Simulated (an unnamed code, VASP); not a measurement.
# InGa3P4 (ordered alloy, x = 0.75, built in the cubic cell of 8 atoms (invented)) in two plane-wave programs

One calculation is typed for both programs; each brings its own data sets. How far apart do they land? The cell is generated by rule, not measured, and may not be a known phase. The cell is taken from a series of runs on this material, whose earlier steps may have relaxed, scaled, displaced or heated it; both programs get it as it stands.

Method: plane waves, with VASP 6.6.1 beside it; r2SCAN, in the unnamed code.

## Step 1: The starting structure

The structure is cubic, space group P-43m (No. 215). The conventional cell has a = 5.567 Å, b = 5.567 Å, c = 5.567 Å, α = 90.00°, β = 90.00°, γ = 90.00°. Nearest to Ga lie 4 P at 2.38 Å. Nearest to In lie 4 P at 2.51 Å. P has 3 Ga at 2.38 Å and 1 In at 2.51 Å nearest. Farther neighbours are not listed.

Structure file:

```cif
data_structure
_symmetry_space_group_name_H-M 'P 1'
_symmetry_Int_Tables_number 1
_cell_length_a 5.5666
_cell_length_b 5.5666
_cell_length_c 5.5666
_cell_angle_alpha 90.000
_cell_angle_beta 90.000
_cell_angle_gamma 90.000
_cell_volume 172.49
loop_
_atom_site_label
_atom_site_type_symbol
_atom_site_fract_x
_atom_site_fract_y
_atom_site_fract_z
_atom_site_occupancy
Ga1 Ga 0.00000 0.00000 0.50000 1
Ga2 Ga 0.00000 0.50000 0.00000 1
Ga3 Ga 0.50000 0.00000 0.00000 1
In4 In 0.50000 0.50000 0.50000 1
P5 P 0.23976 0.23976 0.76024 1
P6 P 0.23976 0.76024 0.23976 1
P7 P 0.76024 0.23976 0.23976 1
P8 P 0.76024 0.76024 0.76024 1
```

## Step 2: VASP: relaxation of cell and atoms, r2SCAN, pair 1

The relaxed volume is the usual yardstick between codes: in a stiff, nearly cubic crystal its relative difference is about their pressure difference at one cell divided by the bulk modulus.

Lines of VASP's logs that name or quote its potential files are left out.

INCAR reads:

```
SYSTEM = InGa3P4
PREC = Accurate
ENCUT = 550
EDIFF = 1E-07
NELM = 120
ISMEAR = 0
SIGMA = 0.01
LREAL = .FALSE.
ALGO = Normal
METAGGA = R2SCAN
LASPH = .TRUE.
NBANDS = 44
LORBIT = 11
LWAVE = .FALSE.
LCHARG = .FALSE.
ISIF = 3
IBRION = 2
NSW = 80
EDIFFG = -0.005
GGA_COMPAT = .FALSE.
NELMIN = 4
EFERMI = MIDGAP
LMIXTAU = .TRUE.
KPAR = 2
```

POSCAR reads:

```
InGa3P4
1.0
    5.5666150000      0.0000000000      0.0000000000
    0.0000000000      5.5666150000      0.0000000000
    0.0000000000      0.0000000000      5.5666150000
Ga In P
3 1 4
Direct
    0.0000000000      0.0000000000      0.5000000898
    0.0000000000      0.5000000898      0.0000000000
    0.5000000898      0.0000000000      0.0000000000
    0.5000000898      0.5000000898      0.5000000898
    0.2397600696      0.2397600696      0.7602399304
    0.2397600696      0.7602399304      0.2397600696
    0.7602399304      0.2397600696      0.2397600696
    0.7602399304      0.7602399304      0.7602399304
```

KPOINTS reads:

```
Automatic mesh
0
Gamma
4 4 4
0 0 0
```

The projector-augmented-wave data sets are Ga_d, In_d and P (PBE family, release 64).

On the command line:

```console
$ mpirun -np 2 vasp_std
```

Numbers of over 12 decimals in the logs are rounded to 6 here.

What it wrote:

```text
[banner, memory and clock lines left out]
running    2 mpi-ranks, on    1 nodes
 distrk:  each k-point on    1 cores,    2 groups
 distr:  one band on    1 cores,    1 groups

 POSCAR found type information on POSCAR GaInP
 POSCAR found :  3 types and       8 ions
|                                                                             |
|               ----> ADVICE to this user running VASP <----                  |
|                                                                             |
|     You enforced a specific xc type in the INCAR file but a different       |
|     [... a line on the potential file left out ...]
|     I HOPE YOU KNOW WHAT YOU ARE DOING!                                     |
|                                                                             |

 LDA part: xc-table for (None), standard interpolation
 POSCAR, INCAR and KPOINTS ok, starting setup
 FFT: planning ... GRIDC
 FFT: planning ... GRID_SOFT
 FFT: planning ... GRID
 WAVECAR not read
 entering main loop
       N       E                     dE             d eps       ncg     rms          rms(c)
DAV:   1     0.631608309626E+03    0.63161E+03   -0.34868E+04   924   0.241E+03
DAV:   2     0.186495958698E+02   -0.61296E+03   -0.59631E+03   912   0.629E+02
DAV:   3    -0.983175488135E+02   -0.11697E+03   -0.11262E+03  1004   0.211E+02
DAV:   4    -0.106668311591E+03   -0.83508E+01   -0.82828E+01  1112   0.527E+01
DAV:   5    -0.106949739300E+03   -0.28143E+00   -0.28067E+00  1260   0.100E+01    0.122E+01
DAV:   6    -0.993217158709E+02    0.76280E+01   -0.45561E+00  1172   0.285E+01    0.678E+00
DAV:   7    -0.947464728982E+02    0.45752E+01   -0.14605E+00   944   0.864E+00    0.342E+00
DAV:   8    -0.966532484791E+02   -0.19068E+01   -0.19800E+00   928   0.738E+00    0.148E+00
DAV:   9    -0.963547271854E+02    0.29852E+00   -0.17979E-01   996   0.324E+00    0.103E+00
DAV:  10    -0.963696301606E+02   -0.14903E-01   -0.11714E-01  1128   0.188E+00    0.154E-01
DAV:  11    -0.964656114430E+02   -0.95981E-01   -0.18165E-01   912   0.249E+00    0.329E-01
DAV:  12    -0.964716072050E+02   -0.59958E-02   -0.73038E-03  1128   0.497E-01    0.235E-01
DAV:  13    -0.964875874737E+02   -0.15980E-01   -0.12597E-02   916   0.633E-01    0.148E-01
DAV:  14    -0.964863340239E+02    0.12534E-02   -0.30918E-03   988   0.396E-01    0.184E-01
[...]
DAV:  20    -0.964883564220E+02    0.13556E-04   -0.75616E-05  1328   0.472E-02    0.111E-02
DAV:  21    -0.964883886240E+02   -0.32202E-04   -0.12307E-05   932   0.230E-02    0.913E-03
DAV:  22    -0.964884141818E+02   -0.25558E-04   -0.11132E-05   932   0.210E-02    0.684E-03
DAV:  23    -0.964884232735E+02   -0.90918E-05   -0.74301E-06  1016   0.204E-02    0.146E-02
DAV:  24    -0.964884235450E+02   -0.27144E-06   -0.65272E-07   964   0.623E-03    0.132E-02
DAV:  25    -0.964884225698E+02    0.97518E-06   -0.47326E-07   884   0.628E-03    0.180E-03
DAV:  26    -0.964884229570E+02   -0.38719E-06   -0.26267E-07   704   0.300E-03    0.112E-03
DAV:  27    -0.964884229976E+02   -0.40603E-07   -0.46176E-08   512   0.185E-03
   1 F= -.96488423E+02 E0= -.96488423E+02  d E =-.964884E+02
 curvature:   0.00 expect dE= 0.000E+00 dE for cont linesearch  0.000E+00
 trial: gam= 0.00000 g(F)=  0.274E-04 g(S)=  0.184E-03 ort = 0.000E+00 (trialstep = 0.100E+01)
 search vector abs. value=  0.211E-03
 bond charge predicted
       N       E                     dE             d eps       ncg     rms          rms(c)
DAV:   1    -0.964903190917E+02   -0.18961E-02   -0.34436E-02  1144   0.235E+00    0.275E-01
DAV:   2    -0.964888935964E+02    0.14255E-02   -0.36778E-03  1132   0.860E-01    0.122E-01
DAV:   3    -0.964884608125E+02    0.43278E-03   -0.80626E-04  1232   0.363E-01    0.443E-02
DAV:   4    -0.964885082986E+02   -0.47486E-04   -0.19446E-04   924   0.116E-01    0.288E-02
DAV:   5    -0.964885111998E+02   -0.29012E-05   -0.39315E-05   976   0.449E-02    0.124E-02
DAV:   6    -0.964885024797E+02    0.87201E-05   -0.26536E-05   920   0.395E-02    0.427E-03
DAV:   7    -0.964885124224E+02   -0.99427E-05   -0.85069E-06   928   0.209E-02    0.340E-03
DAV:   8    -0.964885098849E+02    0.25376E-05   -0.99764E-07   896   0.766E-03    0.196E-03
DAV:   9    -0.964885107084E+02   -0.82355E-06   -0.88085E-07   848   0.719E-03    0.434E-04
DAV:  10    -0.964885105500E+02    0.15844E-06   -0.99180E-08   648   0.249E-03    0.211E-04
DAV:  11    -0.964885104703E+02    0.79701E-07   -0.17645E-08   512   0.119E-03
   2 F= -.96488510E+02 E0= -.96488510E+02  d E =-.874727E-04
 trial-energy change:   -0.000087  1 .order   -0.000048   -0.000211    0.000114
 step:   0.7747(harm=  0.6486)  dis= 0.00026  next Energy=   -96.488523 (dE=-0.999E-04)
 bond charge predicted
       N       E                     dE             d eps       ncg     rms          rms(c)
DAV:   1    -0.964886218895E+02   -0.11134E-03   -0.17503E-03  1144   0.532E-01    0.616E-02
DAV:   2    -0.964885405068E+02    0.81383E-04   -0.18596E-04  1136   0.192E-01    0.274E-02
DAV:   3    -0.964885133645E+02    0.27142E-04   -0.41245E-05  1232   0.820E-02    0.101E-02
DAV:   4    -0.964885163435E+02   -0.29791E-05   -0.98473E-06   912   0.262E-02    0.654E-03
DAV:   5    -0.964885173245E+02   -0.98099E-06   -0.19768E-06   912   0.101E-02    0.266E-03
DAV:   6    -0.964885179107E+02   -0.58615E-06   -0.13493E-06   840   0.885E-03    0.101E-03
DAV:   7    -0.964885187085E+02   -0.79781E-06   -0.41897E-07   848   0.470E-03    0.792E-04
DAV:   8    -0.964885190061E+02   -0.29766E-06   -0.44680E-08   532   0.181E-03    0.359E-04
DAV:   9    -0.964885191275E+02   -0.12135E-06   -0.37140E-08   524   0.181E-03    0.146E-04
DAV:  10    -0.964885191316E+02   -0.41800E-08   -0.54240E-09   504   0.807E-04
   3 F= -.96488519E+02 E0= -.96488519E+02  d E =-.961340E-04
 curvature:  -0.28 expect dE=-0.392E-05 dE for cont linesearch -0.186E-05
 trial: gam= 0.00000 g(F)=  0.254E-05 g(S)=  0.113E-04 ort =-0.372E-04 (trialstep = 0.955E+00)
 search vector abs. value=  0.139E-04
 reached required accuracy - stopping structural energy minimisation
```

From OUTCAR (step 2):

```text
ion  position               nearest neighbor table
   1  0.000  0.000  0.500-   5 2.38   8 2.38   7 2.38   6 2.38
   2  0.000  0.500  0.000-   6 2.38   8 2.38   7 2.38   5 2.38
   3  0.500  0.000  0.000-   7 2.38   8 2.38   5 2.38   6 2.38
   4  0.500  0.500  0.500-   8 2.51   6 2.51   7 2.51   5 2.51
   5  0.240  0.240  0.760-   1 2.38   2 2.38   3 2.38   4 2.51
   6  0.240  0.760  0.240-   2 2.38   1 2.38   3 2.38   4 2.51
   7  0.760  0.240  0.240-   3 2.38   2 2.38   1 2.38   4 2.51
   8  0.760  0.760  0.760-   1 2.38   2 2.38   3 2.38   4 2.51

  LATTYP: Found a simple cubic cell.
 ALAT       =     5.5666150000

 Subroutine GETGRP returns: Found 24 space group operations
 (whereof 24 operations were pure point group operations)

The static configuration has the point symmetry T_d .

 Found     10 irreducible k-points:

   k-points           NKPTS =     10   k-points in BZ     NKDIM =     10   number of bands    NBANDS=     44

   dimension x,y,z NGX =    48 NGY =   48 NGZ =   48
   dimension x,y,z NGXF=    96 NGYF=   96 NGZF=   96

   ENCUT  =  550.0 eV  40.42 Ry    6.36 a.u.  10.64 10.64 10.64*2*pi/ulx,y,z

   NELECT =      72.0000    total number of electrons

 k-points in reciprocal lattice and weights: Automatic mesh
   0.00000000  0.00000000  0.00000000       0.016
   0.25000000  0.00000000  0.00000000       0.094
   0.50000000  0.00000000  0.00000000       0.047
   0.25000000  0.25000000  0.00000000       0.188
   0.50000000  0.25000000  0.00000000       0.188
   0.50000000  0.50000000  0.00000000       0.047
   0.25000000  0.25000000  0.25000000       0.125
   0.50000000  0.25000000  0.25000000       0.188
   0.50000000  0.50000000  0.25000000       0.094
   0.50000000  0.50000000  0.50000000       0.016

 average (electrostatic) potential at core
       1 -70.0977       2 -70.0977       3 -70.0977       4-101.5406       5 -86.2758
       6 -86.2758       7 -86.2758       8 -86.2759

 E-fermi :   5.4055

 k-point     1 :       0.0000    0.0000    0.0000
  band No.  band energies     occupation
    ...
     32       1.9824      2.00000
     33       1.9824      2.00000
     34       4.6054      2.00000
     35       4.6054      2.00000
     36       4.6054      2.00000
     37       6.2057      0.00000
     38       6.5626      0.00000
     39       6.5626      0.00000
     40       6.5626      0.00000
     41       6.9120      0.00000
    ...

 k-point     2 :       0.2500    0.0000    0.0000
  band No.  band energies     occupation
    ...
     32       2.1899      2.00000
     33       2.1899      2.00000
     34       3.1189      2.00000
     35       4.0169      2.00000
     36       4.0169      2.00000
     37       6.5852      0.00000
     38       7.1600      0.00000
     39       7.6037      0.00000
     40       7.6037      0.00000
     41       7.8628      0.00000
    ...

 k-point     3 :       0.5000    0.0000    0.0000
  band No.  band energies     occupation
    ...
     32       1.2628      2.00000
     33       2.7552      2.00000
     34       2.7552      2.00000
     35       3.1750      2.00000
     36       3.1750      2.00000
     37       7.1010      0.00000
     38       7.1049      0.00000
     39       8.3979      0.00000
     40       8.6814      0.00000
     41       9.4768      0.00000
    ...

  Total        0.0250162      0.0250162      0.0250162     -0.0000000      0.0000000      0.0000000
  in kB        0.2326867      0.2326867      0.2326867     -0.0000000      0.0000000      0.0000000
  external PRESSURE =       0.2326867 kB  Pullay stress =       0.0000000 kB

  energy-cutoff  :      550.00
  volume of cell :      172.25
      direct lattice vectors                 reciprocal lattice vectors
     5.563995887 -0.000000000 -0.000000000     0.179726948  0.000000000  0.000000000
    -0.000000000  5.563995887  0.000000000     0.000000000  0.179726948  0.000000000
    -0.000000000 -0.000000000  5.563995887     0.000000000 -0.000000000  0.179726948

 POSITION                                       TOTAL-FORCE (eV/Angst)
 -----------------------------------------------------------------------------------
     -0.00000     -0.00000      2.78200        -0.000000      0.000000      0.000000
     -0.00000      2.78200      0.00000        -0.000000     -0.000000      0.000000
      2.78200     -0.00000     -0.00000        -0.000000      0.000000      0.000000
      2.78200      2.78200      2.78200        -0.000000      0.000000      0.000000
      1.33428      1.33428      4.22971         0.002093      0.002093     -0.002093
      1.33428      4.22971      1.33428         0.002093     -0.002093      0.002093
      4.22971      1.33428      1.33428        -0.002093      0.002093      0.002093
      4.22971      4.22971      4.22971        -0.002093     -0.002093     -0.002093
 -----------------------------------------------------------------------------------
    total drift:                               -0.000328     -0.000328     -0.000329

  FREE ENERGIE OF THE ION-ELECTRON SYSTEM (eV)
  ---------------------------------------------------
  free  energy   TOTEN  =       -96.4885191316 eV

  energy  without entropy=      -96.4885191316  energy(sigma->0) =      -96.48851913

 reached required accuracy - stopping structural energy minimisation

 total charge
# of ion       s       p       d       tot
------------------------------------------
    1        0.827   0.814  10.015  11.656
    2        0.827   0.814  10.015  11.656
    3        0.827   0.814  10.015  11.656
    4        0.827   0.869   9.904  11.600
    5        1.011   1.531   0.000   2.542
    6        1.011   1.531   0.000   2.542
    7        1.011   1.531   0.000   2.542
    8        1.011   1.531   0.000   2.542
--------------------------------------------------
tot          7.352   9.434  39.950  56.735

[... 3 further parts left out ...]
```

[end of part 1 of 3]

[Lines on the potential files, build, host, timing and source positions are cut from VASP's logs without a mark.]

[Logs are printed without paths, hosts, clocks, repeated set-up lines and the standing remarks that a program may print on its own settings, such as how far it seeks lower states.]

[Hosts, paths, dates, database ids (printed as entryN), source tags and the programs' standing remarks are cut or masked in the printed files.]

[VASP runs that did not converge can be left out without a line of their own.]
